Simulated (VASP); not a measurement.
# Zr6Ga (Pm-3m) in VASP: single point with PBE

Aim: the single point of Zr6Ga with PBE.

Everything below comes from runs of VASP 6.6.1. Logs are shortened: lines on timing, memory, paths and dates and some standing lists are left out, and cuts for length are marked.

**1. The cell of the first run**

The structure is cubic, space group Pm-3m (No. 221). Conventional cell: a = 4.865 Å, b = 4.865 Å, c = 4.865 Å, α = 90.00°, β = 90.00°, γ = 90.00°. Around Zr (site symmetry 4mm) lie 5 Zr at 1.98 to 2.04 Å. Around Ga (site symmetry m-3m) lie 24 Zr at 3.58 Å.

The cell was built by a generator and needn't be a form met in nature.

**2. Single point, PBE (species swapped into the SrB6 type (Pm-3m, No. 221))**

INCAR reads:

```
SYSTEM = Zr6Ga
PREC = Accurate
ENCUT = 520
EDIFF = 1E-6
ISMEAR = 0
SIGMA = 0.1
LREAL = .FALSE.
LASPH = .TRUE.
NELM = 100
ALGO = Normal
ISIF = 2
LWAVE = .FALSE.
LCHARG = .FALSE.
GGA = PE
NBANDS = 52
```

KPOINTS reads:

```
regular mesh
0
G
  4 4 4
  0 0 0
```

POSCAR reads:

```
Zr6Ga
1.0
    4.8651863800      0.0000000000      0.0000000000
    0.0000000000      4.8651863800      0.0000000000
    0.0000000000      0.0000000000      4.8651863800
Zr Ga
6 1
Direct
    0.2031388100      0.5000000000      0.5000000000
    0.5000000000      0.5000000000      0.7968611900
    0.5000000000      0.5000000000      0.2031388100
    0.5000000000      0.2031388100      0.5000000000
    0.5000000000      0.7968611900      0.5000000000
    0.7968611900      0.5000000000      0.5000000000
    0.0000000000      0.0000000000      0.0000000000
```

Potentials or basis: VASP PAW PBE potentials, release 64 (Zr_sv, Ga_d).

Run with:

```
$ cat potpaw_PBE.64/Zr_sv/POTCAR potpaw_PBE.64/Ga_d/POTCAR > POTCAR
$ mpirun -np 1 vasp_std > vasp.out
```

OUTCAR:

```text
SYSTEM = Zr6Ga
   PREC = Accurate
   ENCUT = 520
   EDIFF = 1E-6
   ISMEAR = 0
   LREAL = .FALSE.
   LASPH = .TRUE.
   NELM = 100
   ISIF = 2
   GGA = PE

 ion  position               nearest neighbor table
   1  0.203  0.500  0.500-   6 1.98   3 2.04   4 2.04   5 2.04   2 2.04   6 2.89   3 3.71   4 3.71
                             2 3.71   5 3.71   2 3.71   3 3.71   4 3.71   5 3.71
   2  0.500  0.500  0.797-   3 1.98   1 2.04   4 2.04   5 2.04   6 2.04   3 2.89   1 3.71   4 3.71
                             1 3.71   4 3.71   5 3.71   6 3.71   5 3.71   6 3.71
   3  0.500  0.500  0.203-   2 1.98   1 2.04   4 2.04   5 2.04   6 2.04   2 2.89   1 3.71   4 3.71
                             1 3.71   4 3.71   5 3.71   6 3.71   5 3.71   6 3.71
   4  0.500  0.203  0.500-   5 1.98   2 2.04   3 2.04   1 2.04   6 2.04   5 2.89   3 3.71   1 3.71
                             2 3.71   1 3.71   2 3.71   3 3.71   6 3.71   6 3.71
   5  0.500  0.797  0.500-   4 1.98   2 2.04   3 2.04   1 2.04   6 2.04   4 2.89   1 3.71   1 3.71
                             2 3.71   3 3.71   6 3.71   2 3.71   3 3.71   6 3.71
   6  0.797  0.500  0.500-   1 1.98   2 2.04   3 2.04   4 2.04   5 2.04   1 2.89   2 3.71   3 3.71
                             4 3.71   5 3.71   4 3.71   2 3.71   5 3.71   3 3.71
   7  0.000  0.000  0.000-

  LATTYP: Found a simple cubic cell.
 ALAT       =     4.8651863800

  Lattice vectors:

 A1 = (   4.8651863800,   0.0000000000,   0.0000000000)
 A2 = (   0.0000000000,   4.8651863800,   0.0000000000)
 A3 = (   0.0000000000,   0.0000000000,   4.8651863800)

Analysis of symmetry for initial positions (statically):
=====================================================================
 Subroutine PRICEL returns:
 Original cell was already a primitive cell.

 Routine SETGRP: Setting up the symmetry group for a
 simple cubic supercell.

 Subroutine GETGRP returns: Found 48 space group operations
 (whereof 48 operations were pure point group operations)
 out of a pool of 48 trial point group operations.

The static configuration has the point symmetry O_h .

Analysis of symmetry for dynamics (positions and initial velocities):
=====================================================================
 Subroutine PRICEL returns:
 Original cell was already a primitive cell.

 Routine SETGRP: Setting up the symmetry group for a
 simple cubic supercell.

 Subroutine GETGRP returns: Found 48 space group operations
 (whereof 48 operations were pure point group operations)
 out of a pool of 48 trial point group operations.

The dynamic configuration has the point symmetry O_h .

 Subroutine INISYM returns: Found 48 space group operations
 (whereof 48 operations are pure point group operations),
 and found     1 'primitive' translations

----------------------------------------------------------------------------------------

                                     Primitive cell

  volume of cell :     115.1591

  direct lattice vectors                    reciprocal lattice vectors
     4.865186380  0.000000000  0.000000000     0.205541971  0.000000000  0.000000000
     0.000000000  4.865186380  0.000000000     0.000000000  0.205541971  0.000000000
     0.000000000  0.000000000  4.865186380     0.000000000  0.000000000  0.205541971

  length of vectors
     4.865186380  4.865186380  4.865186380     0.205541971  0.205541971  0.205541971

  position of ions in fractional coordinates (direct lattice)
     0.203138810  0.500000000  0.500000000
     0.500000000  0.500000000  0.796861190
     0.500000000  0.500000000  0.203138810
     0.500000000  0.203138810  0.500000000
     0.500000000  0.796861190  0.500000000
     0.796861190  0.500000000  0.500000000
     0.000000000  0.000000000  0.000000000

  ion indices of the primitive-cell ions
   primitive index   ion index
                 1           1
                 2           2
                 3           3
                 4           4
                 5           5
                 6           6
                 7           7

----------------------------------------------------------------------------------------

 KPOINTS: regular mesh

Automatic generation of k-mesh.
 Grid dimensions read from file:
 generate k-points for:    4    4    4

 Generating k-lattice:

  Cartesian coordinates                     Fractional coordinates (reciprocal lattice)
     0.051385493  0.000000000  0.000000000     0.250000000  0.000000000  0.000000000
     0.000000000  0.051385493  0.000000000     0.000000000  0.250000000  0.000000000
     0.000000000  0.000000000  0.051385493     0.000000000  0.000000000  0.250000000

  Length of vectors
     0.051385493  0.051385493  0.051385493

  Shift w.r.t. Gamma in fractional coordinates (k-lattice)
     0.000000000  0.000000000  0.000000000

 Subroutine IBZKPT returns following result:
 ===========================================

 Found     10 irreducible k-points:

 Following reciprocal coordinates:
            Coordinates               Weight
  0.000000  0.000000  0.000000      1.000000
  0.250000  0.000000  0.000000      6.000000
  0.500000  0.000000  0.000000      3.000000
  0.250000  0.250000  0.000000     12.000000
  0.500000  0.250000  0.000000     12.000000
  0.500000  0.500000  0.000000      3.000000
  0.250000  0.250000  0.250000      8.000000
  0.500000  0.250000  0.250000     12.000000
  0.500000  0.500000  0.250000      6.000000
  0.500000  0.500000  0.500000      1.000000
   k-points           NKPTS =     10   k-points in BZ     NKDIM =     10   number of bands    NBANDS=     52
   number of dos      NEDOS =    301   number of ions     NIONS =      7
   total plane-waves  NPLWV =  46656
   dimension x,y,z NGX =    36 NGY =   36 NGZ =   36
   dimension x,y,z NGXF=    72 NGYF=   72 NGZF=   72
   ions per type =               6   1
   NGX,Y,Z   is equivalent  to a cutoff of  12.30, 12.30, 12.30 a.u.
   NGXF,Y,Z  is equivalent  to a cutoff of  24.60, 24.60, 24.60 a.u.
 SYSTEM =  Zr6Ga
   PREC   = accura    normal or accurate (medium, high low for compatibility)
   ISTART =      0    job   : 0-new  1-cont  2-samecut
   ICHARG =      2    charge: 1-file 2-atom 10-const
   ISPIN  =      1    spin polarized calculation?
   LNONCOLLINEAR =      F non collinear calculations
   LSORBIT =      F    spin-orbit coupling
   LASPH  =      T    aspherical Exc in radial PAW
   ENCUT  =  520.0 eV  38.22 Ry    6.18 a.u.   9.05  9.05  9.05*2*pi/ulx,y,z
   NELM   =    100;   NELMIN=  2; NELMDL= -5     # of ELM steps
   EDIFF  = 0.1E-05   stopping-criterion for ELM
   LREAL  =      F    real-space projection
   EDIFFG = 0.1E-04   stopping-criterion for IOM
   NSW    =      0    number of steps for IOM
   IBRION =     -1    ionic relax: 0-MD 1-quasi-New 2-CG
   NFREE  =      0    steps in history (QN), initial steepest desc. (CG)
   ISIF   =      2    stress and relaxation
   ISYM   =      2    0-nonsym 1-usesym 2-fastsym
   POTIM  = 0.5000    time-step for ionic-motion
   TEBEG  =    0.0;   TEEND  =   0.0 temperature during run
   PSTRESS=    0.0 pullay stress
   NELECT =      85.0000    total number of electrons
   NUPDOWN=      -1.0000    fix difference up-down
   EMIN   =  10.00;   EMAX   =-10.00  energy-range for DOS
   EFERMI =   0.00;   METHOD = LEGACY
   ISMEAR =     0;   SIGMA  =   0.10  broadening in eV -4-tet -1-fermi 0-gaus
   EFERMI_NEDOS =   21; number of points for ismear=-14 and -15
   IALGO  =     38    algorithm
   IMIX   =      4    mixing-type and parameters
     AMIX     =   0.40;   BMIX     =  1.00
     AMIX_MAG =   1.60;   BMIX_MAG =  1.00
  volume/ion in A,a.u.               =      16.45       111.02
  Fermi-wavevector in a.u.,A,eV,Ry     =   1.479500  2.795850 29.782071  2.188920
  Thomas-Fermi vector in A             =   2.593650
   LORBIT       =      0    0 simple, 1 ext, 2 COOP (PROOUT), +10 PAW based schemes
   GGA     = PE    functional components
   LHFCALC =     F    Hartree Fock is set to
   AEXX    =    0.0000 exact exchange contribution
   IVDW    =     0    specifies the selected vdW correction
   LEPSILON=     F    determine dielectric tensor
   LRPA    =     F    only Hartree local field effects (RPA)
 non-spin polarized calculation
 Gauss-broadening in eV      SIGMA  =   0.10
  energy-cutoff  :      520.00
  volume of cell :      115.16
 maximum number of plane-waves:      3136
   NGX = 19   NGY = 19   NGZ = 19

 number of electron      85.0000019 magnetization

 Free energy of the ion-electron system (eV)
  ---------------------------------------------------
  ext. energy  EPLUGINS =         0.00000000
  ---------------------------------------------------
  free energy    TOTEN  =         9.58577102 eV

  energy without entropy =        9.60462839  energy(sigma->0) =        9.59519971

 E-fermi :  11.4966     XC(G=0): -11.8755

 val. band max:       11.4691775827   @ k =   0.2500   0.2500   0.2500
 cond. band min:      11.5152952899   @ k =   0.5000   0.0000   0.0000
 fundamental gap:      0.0461177072
 Fermi energy:        11.4966031957

 k-point     1 :       0.0000    0.0000    0.0000
  band No.  band energies     occupation
      1     -42.2528      2.00000
      2     -37.4234      2.00000
      3     -37.4234      2.00000
      4     -37.4234      2.00000
      5     -37.2970      2.00000
      6     -37.2970      2.00000
[... 44 lines left out ...]
     51      15.7446      0.00000
     52      15.7447      0.00000

 k-point     2 :       0.2500    0.0000    0.0000
  band No.  band energies     occupation
      1     -42.1450      2.00000
      2     -38.4997      2.00000
      3     -37.4225      2.00000
      4     -37.4225      2.00000
      5     -37.2970      2.00000
      6     -36.2542      2.00000
[... 44 lines left out ...]
     51      13.9283      0.00000
     52      15.4652      0.00000
[... 383 lines left out ...]
     51      14.0910      0.00000
     52      14.5461      0.00000

 k-point    10 :       0.5000    0.5000    0.5000
  band No.  band energies     occupation
      1     -41.4060      2.00000
      2     -39.0105      2.00000
      3     -39.0105      2.00000
      4     -39.0105      2.00000
      5     -34.9896      2.00000
      6     -34.9896      2.00000
[... 44 lines left out ...]
     51      15.5191      0.00000
     52      15.6122      0.00000

------------------------ aborting loop because EDIFF is reached ----------------------------------------

  FORCE on cell =-STRESS in cart. coord.  units (eV):
  Direction    XX          YY          ZZ          XY          YZ          ZX
  --------------------------------------------------------------------------------------
  -------------------------------------------------------------------------------------
  Total      142.3940551    142.3940551    142.3940551      0.0000000      0.0000000     -0.0000000
  in kB     1981.0890324   1981.0890324   1981.0890324      0.0000000      0.0000000     -0.0000000
  external PRESSURE =    1981.0890324 kB  Pullay stress =       0.0000000 kB

 VOLUME and BASIS-vectors are now :
 -----------------------------------------------------------------------------
  energy-cutoff  :      520.00
  volume of cell :      115.16
      direct lattice vectors                 reciprocal lattice vectors
     4.865186380  0.000000000  0.000000000     0.205541971  0.000000000  0.000000000
     0.000000000  4.865186380  0.000000000     0.000000000  0.205541971  0.000000000
     0.000000000  0.000000000  4.865186380     0.000000000  0.000000000  0.205541971

 POSITION                                       TOTAL-FORCE (eV/Angst)
 -----------------------------------------------------------------------------------
      0.98831      2.43259      2.43259       -24.318959     -0.000000     -0.000000
      2.43259      2.43259      3.87688        -0.000000      0.000000     24.318959
      2.43259      2.43259      0.98831        -0.000000     -0.000000    -24.318959
      2.43259      0.98831      2.43259        -0.000000    -24.318959     -0.000000
      2.43259      3.87688      2.43259        -0.000000     24.318959     -0.000000
      3.87688      2.43259      2.43259        24.318959      0.000000     -0.000000
      0.00000      0.00000      0.00000        -0.000000     -0.000000     -0.000000
 -----------------------------------------------------------------------------------
    total drift:                                0.000000      0.000000      0.000000

  FREE ENERGIE OF THE ION-ELECTRON SYSTEM (eV)
  ---------------------------------------------------
  free  energy   TOTEN  =         9.5857710244 eV

  energy  without entropy=        9.6046283870  energy(sigma->0) =        9.59519971
```

It took 41 s on 1 thread of Intel Xeon Platinum 8375C at 2.90GHz (Ice Lake), shared host; peak memory 0.22 GiB.

Results:

| Quantity | Value |
| --- | --- |
| Free energy | 9.5858 eV |
| Pressure | 198.1 GPa |
| Largest force | 24.319 eV/Å |
| Band gap on the k mesh | none (metal or under the smearing width) |

Forces on the atoms (eV/Å):
```
Zr  -24.319   0.000   0.000
Zr    0.000   0.000  24.319
Zr    0.000   0.000 -24.319
Zr    0.000 -24.319   0.000
Zr    0.000  24.319   0.000
Zr   24.319   0.000   0.000
Ga    0.000   0.000   0.000
```

Caveat: the pressure on the cell as given is tens of GPa; forces of over 1 eV/Å show positions far from the minimum, so gaps and moduli don't describe the material at rest.
